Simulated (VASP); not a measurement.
Wanted: the native input for a VASP 6.6.1 run.

| Quantity | Value |
| --- | --- |
| Task | single point |
| Functional | PBE |
| Potentials or basis | VASP PAW PBE potentials, release 64 (K_sv, Li_sv, F) |
| Cutoff | 520 eV |
| k mesh | 8 × 8 × 8 |
| Occupations | gaussian, width 0.01 eV |
| Spin | no spin polarisation |
| Dipole correction | no |
| Further INCAR settings | ALGO = Normal; EDIFF = 1e-06; NBANDS = 42 |

The structure of K2Li3F5 lies in POSCAR:

```
K2Li3F5
1.0
    3.3150475130      0.0000000000      0.0000000000
    1.6575237560      5.8005442540      0.0000000000
    1.6575237560      2.4412291970      6.8947828150
K Li F
2 3 5
Direct
    0.8080799680      0.6446455311      0.7391945329
    0.1919200320      0.3553544689      0.2608054671
    0.5528169615      0.1990168645      0.6953492125
    0.4471830385      0.8009831355      0.3046507875
    0.0000000000      0.0000000000      0.0000000000
    0.4058294985      0.2600090314      0.9283319716
    0.5941705015      0.7399909686      0.0716680284
    0.8710694803      0.9673278335      0.2905332059
    0.5000000000      0.5000000000      0.5000000000
    0.1289305197      0.0326721665      0.7094667941
```

The input as run:

INCAR

```
SYSTEM = K2Li3F5
ALGO = Normal
EDIFF = 1E-6
ENCUT = 520
GGA = PE
ISIF = 2
ISMEAR = 0
LASPH = .TRUE.
LCHARG = .FALSE.
LREAL = .FALSE.
LWAVE = .FALSE.
NBANDS = 42
NELM = 100
PREC = Accurate
SIGMA = 0.01
```

KPOINTS

```
k-points
0
G
  8 8 8
  0 0 0
```

Potentials or basis: VASP PAW PBE potentials, release 64 (K_sv, Li_sv, F).

The run is started by

```bash
$ cat potpaw_PBE.64/K_sv/POTCAR potpaw_PBE.64/Li_sv/POTCAR potpaw_PBE.64/F/POTCAR > POTCAR
$ mpirun -np 1 vasp_std > vasp.out
```

It gave:

```json
{
 "Largest force": "0.016 eV/Å",
 "Band gap on the k mesh": "6.73 eV, direct"
}
```

It used 720 s of CPU time on 1 thread of AMD EPYC 7R13 Processor (Zen 3), on a shared host.
